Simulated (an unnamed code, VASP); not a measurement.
# Al (Al55 Mackay icosahedron) in two plane-wave programs

Aim: how closely do two programs agree when they are given the same cell, functional and k mesh? The cell is taken from a series of runs on this material, whose earlier steps may have relaxed, scaled, displaced or heated it; both programs get it as it stands.

Program: the unnamed code. Level of theory: plane waves, with VASP 6.6.1 beside it; PBE. Results are calculated unless marked as measured.

## 1. The starting structure

The cell holds 55 atoms: 55 Al. Its edges and angles: a = 21.744 Å, b = 21.744 Å, c = 21.744 Å, α = 90.0°, β = 90.0°, γ = 90.0°. As first built, before any earlier steps moved the atoms or strained the cell (in the runner's words): Mackay icosahedron of 55 atoms at a = 4.05 A; every coordinate displaced by a Gaussian of 0.05 A. Vacuum lies along a, b and c.

## 2. VASP: single point, PBE

A single point takes one fixed geometry, so differences don't come from the geometry; what else differs is listed under the comparison.

Lines of VASP's logs that name or quote its potential files are left out.

INCAR

```
SYSTEM = Al
PREC = Accurate
ENCUT = 400
EDIFF = 1E-06
NELM = 120
ISMEAR = -1
SIGMA = 0.1
LREAL = Auto
ALGO = Normal
GGA = PE
NBANDS = 128
LORBIT = 11
LWAVE = .FALSE.
LCHARG = .FALSE.
ISIF = 2
LASPH = .TRUE.
GGA_COMPAT = .FALSE.
NCORE = 2
```

POSCAR

```
Al
1.0
   21.7443200000      0.0000000000      0.0000000000
    0.0000000000     21.7443200000      0.0000000000
    0.0000000000      0.0000000000     21.7443200000
Al
55
Direct
    0.5034800000      0.4980500000      0.4966600000
    0.6100000000      0.5019700000      0.4280700000
    0.6117900000      0.4992800000      0.5672300000
    0.3863900000      0.4976300000      0.4321300000
    0.3907300000      0.4966100000      0.5656000000
    0.4281900000      0.6162800000      0.4985700000
    0.5684000000      0.6082700000      0.5040800000
    0.4286800000      0.3868000000      0.4978500000
    0.5686500000      0.3898100000      0.5002900000
    0.5011100000      0.4275700000      0.6120800000
    0.5049200000      0.5691400000      0.6134700000
    0.4999900000      0.4288000000      0.3908700000
    0.5008200000      0.5696100000      0.3846900000
    0.7244600000      0.5009600000      0.3634100000
    0.7245000000      0.4992500000      0.5005000000
    0.7244700000      0.5000400000      0.6395600000
    0.2764800000      0.4936200000      0.3572900000
    0.2757200000      0.5001200000      0.5001300000
    0.2729900000      0.5018000000      0.6388800000
    0.3604200000      0.7278400000      0.4982300000
    0.5016000000      0.7239600000      0.5036800000
    0.6454600000      0.7256500000      0.5017500000
    0.3620700000      0.2748100000      0.5034400000
    0.4973100000      0.2738800000      0.4980500000
    0.6395800000      0.2761900000      0.4999900000
    0.4972600000      0.3612300000      0.7251900000
    0.4984500000      0.4997000000      0.7199000000
    0.5017400000      0.6385900000      0.7241900000
    0.4955100000      0.3597700000      0.2757500000
    0.5007200000      0.4995600000      0.2785100000
    0.5030500000      0.6403400000      0.2785700000
    0.6076800000      0.4283000000      0.6787000000
    0.6077000000      0.5703500000      0.6792600000
    0.6061000000      0.4313400000      0.3207700000
    0.6108000000      0.5724700000      0.3205400000
    0.3887400000      0.4286400000      0.6811300000
    0.3912800000      0.5670900000      0.6821500000
    0.3850700000      0.4286700000      0.3213700000
    0.3869300000      0.5720100000      0.3200400000
    0.6803000000      0.6135100000      0.4272400000
    0.6818400000      0.6146900000      0.5686800000
    0.3185400000      0.6129700000      0.4315300000
    0.3177100000      0.6111500000      0.5643300000
    0.6840100000      0.3866600000      0.4328600000
    0.6824000000      0.3896900000      0.5711800000
    0.3183500000      0.3873600000      0.4277200000
    0.3207500000      0.3880900000      0.5671900000
    0.4337400000      0.6826600000      0.6126600000
    0.5671200000      0.6786800000      0.6118700000
    0.4286000000      0.3175600000      0.6072400000
    0.5670600000      0.3195300000      0.6113100000
    0.4308400000      0.6812200000      0.3873900000
    0.5681400000      0.6811600000      0.3895500000
    0.4313700000      0.3165800000      0.3892900000
    0.5704300000      0.3153500000      0.3889900000
```

KPOINTS

```
Automatic mesh
0
Gamma
1 1 1
0 0 0
```

Potentials, in the order of the species: Al (PBE family, release 64).

Launch:

```
> mpirun -np 8 vasp_gam
```

Numbers of over 12 decimals in the logs are rounded to 6 here.

Log:

```text
[banner, memory and clock lines left out]
running    8 mpi-ranks, on    1 nodes
[...]
LDA part: xc-table for (Slater+PW92), standard interpolation
 POSCAR, INCAR and KPOINTS ok, starting setup
[...]
entering main loop
       N       E                     dE             d eps       ncg     rms          rms(c)
DAV:   1     0.895441121715E+03    0.89544E+03   -0.34330E+04   272   0.648E+02
DAV:   2    -0.801089823185E+02   -0.97555E+03   -0.94011E+03   424   0.121E+02
DAV:   3    -0.178691370320E+03   -0.98582E+02   -0.96499E+02   296   0.441E+01
DAV:   4    -0.183265173230E+03   -0.45738E+01   -0.45248E+01   400   0.111E+01
[...]
DAV:  28    -0.170195024977E+03   -0.30953E-05   -0.46179E-08   176   0.390E-04    0.884E-05
DAV:  29    -0.170195026393E+03   -0.14159E-05   -0.84050E-09   152   0.298E-04    0.760E-05
DAV:  30    -0.170195027011E+03   -0.61828E-06   -0.66151E-10   152   0.245E-04
   1 F= -.17019503E+03 E0= -.16931596E+03  d E =-.175814E+01
```

Hardware: 8 MPI ranks of AMD EPYC 7R43 (Zen 3), shared host.

OUTCAR, selected parts (step 2):

```text
  Total      -33.3732089    -32.9181523    -34.2806117      1.3609390     -0.0109505      1.3962552
  in kB       -5.2008108     -5.1298958     -5.3422186      0.2120859     -0.0017065      0.2175895
  external PRESSURE =      -5.2243084 kB  Pullay stress =       0.0000000 kB

 POSITION                                       TOTAL-FORCE (eV/Angst)
 -----------------------------------------------------------------------------------
     10.94783     10.82976     10.79953        -0.480820      0.251360      0.279926
     13.26404     10.91500      9.30809        -0.116750     -0.095744      0.350662
     13.30296     10.85650     12.33403        -0.195420      0.099447     -0.050822
      8.40179     10.82063      9.39637         0.433865      0.214369      0.117323
      8.49616     10.79845     12.29859         0.273011      0.251523     -0.002775
      9.31070     13.40059     10.84107         0.541561     -0.669431      0.065336
     12.35947     13.22642     10.96088        -0.065152      0.071277     -0.319789
      9.32136      8.41070     10.82541         0.361998      0.399907     -0.033852
     12.36491      8.47615     10.87847        -0.077511     -0.009187     -0.000467
     10.89630      9.29722     13.30926        -0.292008      0.345094     -0.662451
     10.97914     12.37556     13.33949        -0.603416     -0.367558     -0.851794
     10.87194      9.32396      8.49920        -0.165635      0.061382      0.134302
     10.88999     12.38578      8.36482        -0.187095     -0.278983      0.837809
     15.75289     10.89303      7.90210        -0.542708      0.035948      0.320943
[...]
-----------------------------------------------------------------------------------
    total drift:                                0.002571      0.000433     -0.003416

  FREE ENERGIE OF THE ION-ELECTRON SYSTEM (eV)
  ---------------------------------------------------
  free  energy   TOTEN  =      -170.1950270112 eV

  energy  without entropy=     -168.4368901278  energy(sigma->0) =     -169.31595857

[... 3 further parts left out ...]
[key lines of the parts left out:]
E-fermi :  -2.8690
```

## 3. The unnamed code: single point, PBE

The unnamed code runs on its default PAW (the set named soft_2) files.

The same cell, functional, mesh and smearing now go to the unnamed code, which takes its cutoff from its data sets.

input.yaml

```yaml
crystal:
  lattice:
    - [21.74432, 0.0, 0.0]
    - [0.0, 21.74432, 0.0]
    - [0.0, 0.0, 21.74432]
  atoms:
    - { symbol: Al, position: [0.50348, 0.49805, 0.49666] }
    - { symbol: Al, position: [0.61, 0.50197, 0.42807] }
    - { symbol: Al, position: [0.61179, 0.49928, 0.56723] }
    - { symbol: Al, position: [0.38639, 0.49763, 0.43213] }
    - { symbol: Al, position: [0.39073, 0.49661, 0.5656] }
    - { symbol: Al, position: [0.42819, 0.61628, 0.49857] }
    - { symbol: Al, position: [0.5684, 0.60827, 0.50408] }
    - { symbol: Al, position: [0.42868, 0.3868, 0.49785] }
    - { symbol: Al, position: [0.56865, 0.38981, 0.50029] }
    - { symbol: Al, position: [0.50111, 0.42757, 0.61208] }
    - { symbol: Al, position: [0.50492, 0.56914, 0.61347] }
    - { symbol: Al, position: [0.49999, 0.4288, 0.39087] }
    - { symbol: Al, position: [0.50082, 0.56961, 0.38469] }
    - { symbol: Al, position: [0.72446, 0.50096, 0.36341] }
    - { symbol: Al, position: [0.7245, 0.49925, 0.5005] }
    - { symbol: Al, position: [0.72447, 0.50004, 0.63956] }
    - { symbol: Al, position: [0.27648, 0.49362, 0.35729] }
    - { symbol: Al, position: [0.27572, 0.50012, 0.50013] }
    - { symbol: Al, position: [0.27299, 0.5018, 0.63888] }
    - { symbol: Al, position: [0.36042, 0.72784, 0.49823] }
    - { symbol: Al, position: [0.5016, 0.72396, 0.50368] }
    - { symbol: Al, position: [0.64546, 0.72565, 0.50175] }
    - { symbol: Al, position: [0.36207, 0.27481, 0.50344] }
    - { symbol: Al, position: [0.49731, 0.27388, 0.49805] }
    - { symbol: Al, position: [0.63958, 0.27619, 0.49999] }
    - { symbol: Al, position: [0.49726, 0.36123, 0.72519] }
    - { symbol: Al, position: [0.49845, 0.4997, 0.7199] }
    - { symbol: Al, position: [0.50174, 0.63859, 0.72419] }
    - { symbol: Al, position: [0.49551, 0.35977, 0.27575] }
    - { symbol: Al, position: [0.50072, 0.49956, 0.27851] }
    - { symbol: Al, position: [0.50305, 0.64034, 0.27857] }
    - { symbol: Al, position: [0.60768, 0.4283, 0.6787] }
    - { symbol: Al, position: [0.6077, 0.57035, 0.67926] }
    - { symbol: Al, position: [0.6061, 0.43134, 0.32077] }
    - { symbol: Al, position: [0.6108, 0.57247, 0.32054] }
    - { symbol: Al, position: [0.38874, 0.42864, 0.68113] }
    - { symbol: Al, position: [0.39128, 0.56709, 0.68215] }
    - { symbol: Al, position: [0.38507, 0.42867, 0.32137] }
    - { symbol: Al, position: [0.38693, 0.57201, 0.32004] }
    - { symbol: Al, position: [0.6803, 0.61351, 0.42724] }
    - { symbol: Al, position: [0.68184, 0.61469, 0.56868] }
    - { symbol: Al, position: [0.31854, 0.61297, 0.43153] }
    - { symbol: Al, position: [0.31771, 0.61115, 0.56433] }
    - { symbol: Al, position: [0.68401, 0.38666, 0.43286] }
    - { symbol: Al, position: [0.6824, 0.38969, 0.57118] }
    - { symbol: Al, position: [0.31835, 0.38736, 0.42772] }
    - { symbol: Al, position: [0.32075, 0.38809, 0.56719] }
    - { symbol: Al, position: [0.43374, 0.68266, 0.61266] }
    - { symbol: Al, position: [0.56712, 0.67868, 0.61187] }
    - { symbol: Al, position: [0.4286, 0.31756, 0.60724] }
    - { symbol: Al, position: [0.56706, 0.31953, 0.61131] }
    - { symbol: Al, position: [0.43084, 0.68122, 0.38739] }
    - { symbol: Al, position: [0.56814, 0.68116, 0.38955] }
    - { symbol: Al, position: [0.43137, 0.31658, 0.38929] }
    - { symbol: Al, position: [0.57043, 0.31535, 0.38899] }
kpoints:
  mp_grid: { grid: [1, 1, 1] }
hamiltonian:
  xc: pbe
scf:
  occupations: { method: fermi_dirac, width: 0.1 }
output:
  forces: true
  populations: intrinsic
  dos:
    method: { smearing: { sigma: 0.15 } }
    de: 0.1
    projected: { site_lists: { Al: [Al] } }
  eigenvalues: true
  write_density: true
  write_potential: true
  volumetric_format: npy
```

Launch:

```
> dft run input.yaml --threads 4 --pin off --max-ram 8192MiB --backend cpu --events-out ev --progress --plain --runs-dir out
```

Log:

```text
Engine: dft, aarch64-unknown-linux-gnu
Pseudopotentials: kind: paw
Pseudopotential: Al, paw, valence charge 3, recommended cutoff 420 eV (normal), Al.paw
Functional definition: PBE
  parameter kappa = 0.804
  parameter beta = 0.066725
  exchange = pbe_x(kappa = kappa, mu = beta*pi^2/3)
  correlation = pbe_c(beta = beta)
Crystal: 55 atoms, lattice volume = 10281.050 Å³
Basis set: ecut = 420 eV, 200693 PW (Γ), exchange–correlation on 300×300×300 points (8 copies of the dense FFT grid, shifted against one another)
Bands: 138, of which v1, the nominal top of the filled ones, is band 83 counted from 1 (82 counted from 0)
Symmetry: 1 space group operations
Space group: P1 (ITA 1), of the structure as read, at distance tolerance 2.2e-4 Å
k-points: 1
Non-local potential: Al, projectors of the file, l = 0: 2, l = 1: 2, l = 2: 1
PAW form: soft (Blöchl's): semilocal exchange-correlation on the pseudo side does not see the compensation charge
PAW one-centre angular grid: Al, 110 points (default); XC on 64 Gauss nodes
Initial density: superposition of atomic densities (neutral atoms: chi_scale 0, normalization atom), corrected by the library's trained network
Initial wavefunctions: pseudopotential atomic-orbital guess
Functional: x = pbe(κ = 0.804, μ = 0.219515), c = pbe(β = 0.066725)
SCF iter   1: F=—  HF=-29526.871246 eV  |F-HF|=—  |Δ(HF+E_count)|=         —  Δρ=1.18e-3  dr2=5.61e-1  ethr=1.77e-3  ⟨swp⟩=10.0  Hψ=925  notcnv=0
preconditioner: auto → LDOS  [metal: Δε(μ)=0.131 eV  Ē_g=5.176 eV  σ=0.100 eV  W_gap=0.31  n_scr=460 (ndim 8)  ℏωp=4.7 eV  f_vac=0.771  D(μ)=52.49/eV (n_scr^D=170)  β→1.0]
SCF iter   2: F=—  HF=-29526.789759 eV  |F-HF|=—  |Δ(HF+E_count)|=   8.15e-2  Δρ=4.52e-4  dr2=6.67e-2  ethr=3.40e-4  ⟨swp⟩=3.0  Hψ=297  notcnv=0
SCF iter   3: F=—  HF=-29526.792530 eV  |F-HF|=—  |Δ(HF+E_count)|=   2.77e-3  Δρ=1.88e-4  dr2=1.73e-2  ethr=4.04e-5  ⟨swp⟩=2.0  Hψ=219  notcnv=0
SCF iter   4: F=—  HF=-29526.791514 eV  |F-HF|=—  |Δ(HF+E_count)|=   1.02e-3  Δρ=4.61e-5  dr2=1.08e-3  ethr=1.05e-5  ⟨swp⟩=2.0  Hψ=205  notcnv=0
SCF iter   5: F=—  HF=-29526.791642 eV  |F-HF|=—  |Δ(HF+E_count)|=   1.28e-4  Δρ=1.30e-5  dr2=1.31e-4  ethr=6.55e-7  ⟨swp⟩=3.0  Hψ=225  notcnv=0
SCF iter   6: F=—  HF=-29526.791677 eV  |F-HF|=—  |Δ(HF+E_count)|=   3.50e-5  Δρ=4.28e-6  dr2=1.58e-5  ethr=7.93e-8  ⟨swp⟩=2.0  Hψ=156  notcnv=0
SCF iter   7: F=—  HF=-29526.791997 eV  |F-HF|=—  |Δ(HF+E_count)|=   3.20e-4  Δρ=1.70e-6  dr2=1.50e-6  ethr=9.55e-9  ⟨swp⟩=4.0  Hψ=298  notcnv=0
SCF iter   8: F=—  HF=-29526.791998 eV  |F-HF|=—  |Δ(HF+E_count)|=   1.23e-6  Δρ=5.83e-7  dr2=1.46e-7  ethr=9.09e-10  ⟨swp⟩=2.0  Hψ=220  notcnv=0
SCF iter   9: F=-29526.791999 eV  HF=-29526.791999 eV  |F-HF|=5.46e-8  |Δ(HF+E_count)|=   4.79e-7  Δρ=1.91e-7  dr2=1.97e-8  ethr=6.06e-11  ⟨swp⟩=24.0  Hψ=1180  notcnv=0
SCF 1 converged in 9 iterations: F = -29526.791999 eV  dr2 = 1.97e-8
  greatest PAW one-centre occupation: 0.550 electrons in one spin orbital (limit 2), on the Al atom at site 18 (counted from 0), in its partial waves of l = 0
WARN: The output density's exchange-correlation potential varies sharply where the density is thin. Do not read a vacuum level from v_tot or v_xc, or from such a field of the output density. On a cell that repeats whose density bears no net charge and no dipole along the vacuum's axis use v_es (v_loc + v_h of the components); under efield.dipole_correction with no amplitude use v_es + v_field, which holds any externa [...]
SCF converged after 9 iterations
Free energy (F): -29526.791999 eV
Harris-Foulkes:  -29526.791999 eV  (|F-HF|=5.46e-8)
Internal energy: -29525.032524 eV  (E = F + TS)
E sigma→0 (E₀):  -29525.912261 eV
Entropy (-TS):   -1.759475 eV (-31.990 meV/atom)
Fermi energy:    -2.872317 eV
--- Per-component energies (eV) ---
  E_band       = -1092.849451
  E_kinetic    = 1080.619712
  E_local      = -28274.243093  (includes V_loc(G=0)·N_el)
  E_nonlocal   = 591.076701
  E_hartree    = 13581.643546
  E_xc         = -2086.773561
  E_vxc        = -1458.807072  (∫ρ·V_xc dr)
  E_paw        = -25694.702550  (= ΣΔE_a)
  E_vpaw       = -194.786731  (= ΣTr[D̂ρ^β])
  E_aug_tail   = -0.000107  (compensation charges beyond the density's cutoff)
  E_ewald      = 11277.346829
  E_smearing   = -1.759475  (= −TS)
  E_closure    = 0.000000  (closes the sum)
  Σ components = -29526.791999   (vs F -29526.791999, Δ=0.00e0)
--- Forces (eV/Å), atoms counted from 1 ---
  atom   1  Al    -0.48042527     0.25086242     0.27985441
  atom   2  Al    -0.11639240    -0.09584754     0.35037723
  atom   3  Al    -0.19462591     0.09938557    -0.04894489
  atom   4  Al     0.43276863     0.21447349     0.11661226
  atom   5  Al     0.27228346     0.25190395    -0.00219267
  atom   6  Al     0.54121513    -0.66979432     0.06526098
  atom   7  Al    -0.06496546     0.07220773    -0.32075237
  atom   8  Al     0.36105301     0.39878853    -0.03336113
  atom   9  Al    -0.07732298    -0.01008730    -0.00028890
  atom  10  Al    -0.29104714     0.34535933    -0.66109203
  atom  11  Al    -0.60272997    -0.36747193    -0.85100476
  atom  12  Al    -0.16518209     0.06192335     0.13299557
  atom  13  Al    -0.18692724    -0.27868981     0.83549941
  atom  14  Al    -0.54273297     0.03660058     0.32121112
  atom  15  Al    -0.38736039     0.05778887    -0.00141544
  atom  16  Al    -0.60320375     0.07231750    -0.36503709
  atom  17  Al     0.45338587     0.08200014     0.36617072
  atom  18  Al     0.34279442    -0.04233377    -0.03768125
  atom  19  Al     0.71614275    -0.05785780    -0.40407875
  atom  20  Al     0.32166599    -0.51756017    -0.00240651
  atom  21  Al     0.06563899    -0.37602988    -0.09241632
  atom  22  Al    -0.47121787    -0.66196503    -0.00233418
  atom  23  Al     0.17298263     0.39187538    -0.14174668
  atom  24  Al     0.17632584     0.36813774    -0.00296814
[...]
atom  48  Al     0.03741871    -0.32472379    -0.17786916
  atom  49  Al     0.11224676     0.00023891    -0.16105354
  atom  50  Al     0.19158727     0.27331039     0.09562645
  atom  51  Al    -0.04796861     0.09723637    -0.25871171
  atom  52  Al     0.12184343    -0.17178508     0.15554543
  atom  53  Al    -0.04380871    -0.18793310     0.30085272
  atom  54  Al     0.07991403     0.22229113     0.06323628
  atom  55  Al    -0.18910782     0.29326946     0.20058960
  max |Σ_I F_I| component: 7.39e-5 eV/Å
--- Band table (eV) ---
  k-point 0: bands = [... 79 lower, -2.9469, -2.9307, -2.8315, -2.8163, -2.8016, -2.7765, -2.7530, -2.7476, ... 51 higher]
--- intrinsic populations: 55 sites ---
  site symbol       q [e]
     0     Al      3.0851
     1     Al      3.0064
     2     Al      3.0041
     3     Al      3.0073
     4     Al      3.0253
     5     Al      3.0099
     6     Al      3.0100
     7     Al      2.9937
     8     Al      3.0092
     9     Al      3.0187
    10     Al      3.0143
    11     Al      3.0185
    12     Al      3.0134
    13     Al      2.9458
    14     Al      3.0088
    15     Al      2.9464
    16     Al      2.9500
    17     Al      3.0080
    18     Al      2.9383
    19     Al      2.9300
    20     Al      3.0135
    21     Al      2.9335
    22     Al      2.9498
    23     Al      3.0037
[...]
47     Al      3.0153
    48     Al      3.0229
    49     Al      3.0201
    50     Al      3.0209
    51     Al      3.0225
    52     Al      3.0214
    53     Al      3.0227
    54     Al      3.0162
  spilling = 0.000000 (of n_electrons = 165.000000)
```

Elapsed: 52 s, on 4 threads of Arm Neoverse V2, shared host; peak memory 5.9 GiB.

## 4. Comparison

Known differences besides the potentials themselves: the cutoff is 420 eV in the unnamed code and 400 eV in VASP (PREC = Accurate, projectors in real space). Total energies have different zeros and are not compared.

Forces on 9 of the 55 atoms, those with the largest forces and the largest differences (eV/Å; atoms numbered as in POSCAR):

```csv
atom,"unnamed code x, y, z","VASP x, y, z"
Al3,"-0.195, 0.099, -0.049","-0.195, 0.099, -0.051"
Al6,"0.541, -0.670, 0.065","0.542, -0.669, 0.065"
Al10,"-0.291, 0.345, -0.661","-0.292, 0.345, -0.662"
Al11,"-0.603, -0.367, -0.851","-0.603, -0.368, -0.852"
Al13,"-0.187, -0.279, 0.836","-0.187, -0.279, 0.838"
Al19,"0.716, -0.058, -0.404","0.716, -0.058, -0.403"
Al22,"-0.471, -0.662, -0.002","-0.471, -0.661, -0.003"
Al29,"-0.072, 0.361, 0.626","-0.072, 0.362, 0.626"
Al40,"-0.286, -0.104, 0.237","-0.288, -0.106, 0.237"
```

The forces differ by 0.7 meV/Å r.m.s., which is 0.3 % of the r.m.s. force of 0.283 eV/Å (both taken over all components). Where the cell holds vacuum, a pressure given here is an average over it and none of the material.

## 5. Outcome

```json
{"r.m.s. force difference (single point, PBE)": "0.26 % of the r.m.s. force"}
```

The r.m.s. force difference is 0.26 % of the r.m.s. force (single point, PBE), within the 3 % picked in this series as the mark of a large difference. How closely two codes agree says nothing of how well the functional describes the real material.

[Lines on the potential files, build, host, timing and source positions are cut from VASP's logs without a mark.]

[Logs are printed without paths, hosts, clocks, repeated set-up lines and the standing remarks that a program may print on its own settings, such as how far it seeks lower states.]

[Hosts, paths, dates, database ids (printed as entryN), source tags and the programs' standing remarks are cut or masked in the printed files.]

[VASP runs that did not converge can be left out without a line of their own.]
